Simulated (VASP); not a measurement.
A hop in Cu (fcc): Al adatom between hollow sites of the close-packed face, in a supercell of 37 atoms. Nudged elastic band with 3 images between relaxed ends, without a climbing image, so the barrier is a lower bound. Level of theory: PBE GGA, VASP's PBE PAW potentials (set 64) (plane waves; VASP 6.6.1). Numerical set-up: PREC = Normal, LREAL = Auto, ISYM = 0, 400 eV cut-off, 3×3×1 Monkhorst-Pack mesh, first-order Methfessel-Paxton smearing of 0.10 eV, potentials Cu Al.

The cell holds a wide vacuum, so values per volume refer to the whole cell.

First end (POSCAR):

```
AlCu36
1.0
     7.703582    0.000000    0.000000
     3.851791    6.671497    0.000000
     0.000000    0.000000   20.373341
Cu Al
36 1
Direct
     0.000051    0.000051    0.346163
     0.333387    0.000038    0.346094
     0.666969    0.999180    0.346482
     0.000038    0.333387    0.346094
     0.332722    0.332722    0.346545
     0.667791    0.332843    0.346544
     0.999180    0.666969    0.346482
     0.332843    0.667791    0.346544
     0.667138    0.667138    0.346440
     0.111195    0.111195    0.446905
     0.444789    0.110454    0.448174
     0.778007    0.110530    0.448163
     0.110454    0.444789    0.448174
     0.444452    0.444452    0.447027
     0.778074    0.444932    0.448148
     0.110530    0.778007    0.448163
     0.444932    0.778074    0.448148
     0.777753    0.777753    0.449164
     0.890323    0.221546    0.550116
     0.221473    0.221473    0.550137
     0.555226    0.222746    0.550181
     0.888729    0.555918    0.552154
     0.222746    0.555226    0.550181
     0.555355    0.555355    0.550181
     0.888682    0.888682    0.552146
     0.221546    0.890323    0.550116
     0.555918    0.888729    0.552154
     0.000443    0.000443    0.653368
     0.332589    0.000392    0.653432
     0.666147    0.000914    0.654693
     0.000392    0.332589    0.653432
     0.330603    0.330603    0.651665
     0.672124    0.330444    0.651653
     0.000914    0.666147    0.654693
     0.330444    0.672124    0.651653
     0.666122    0.666122    0.654686
     0.444364    0.444364    0.745725
```

Last end:

```
AlCu36
1.0
     7.703582    0.000000    0.000000
     3.851791    6.671497    0.000000
     0.000000    0.000000   20.373341
Cu Al
36 1
Direct
    -0.000150   -0.000150    0.346468
     0.332960    0.000942    0.346136
     0.666801    0.999860    0.346402
     0.000942    0.332960    0.346136
     0.332792    0.332792    0.346128
     0.667146    0.332245    0.346741
     0.999860    0.666801    0.346402
     0.332245    0.667146    0.346741
     0.667270    0.667270    0.346704
     0.111512    0.111512    0.448024
     0.443646    0.111484    0.448033
     0.777945    0.110533    0.448596
     0.111484    0.443646    0.448033
     0.444206    0.444206    0.447471
     0.778115    0.444341    0.447450
     0.110533    0.777945    0.448596
     0.444341    0.778115    0.447450
     0.778062    0.778062    0.448586
     0.889806    0.222140    0.550627
     0.222274    0.222274    0.552256
     0.554618    0.222176    0.550661
     0.889837    0.554661    0.550628
     0.222176    0.554618    0.550661
     0.555574    0.555574    0.549294
     0.888792    0.888792    0.551844
     0.222140    0.889806    0.550627
     0.554661    0.889837    0.550628
     0.000131    0.000131    0.653567
     0.333867   -0.000902    0.654456
     0.666255    0.000191    0.653630
    -0.000902    0.333867    0.654456
     0.333899    0.333899    0.654482
     0.669668    0.327698    0.651580
     0.000191    0.666255    0.653630
     0.327698    0.669668    0.651580
     0.669507    0.669507    0.651571
     0.555654    0.555654    0.745541
```

Problem. Predict the energy profile and the barrier.

Solution. 
| image | path length (Å) | E − E(first end) (eV) |
|---|---|---|
| 0 | 0.00 | 0.000 |
| 1 | 0.38 | 0.016 |
| 2 | 0.77 | 0.036 |
| 3 | 1.15 | 0.023 |
| 4 | 1.54 | 0.010 |
The highest image is number 2 (counting the first end as 0), 0.77 Å along the path. The barrier is 0.04 eV forward and 0.03 eV back; the ends differ by 0.01 eV.

The cell is a thin slab with vacuum, built from Cu (fcc): Al adatom between hollow sites of the close-packed face.
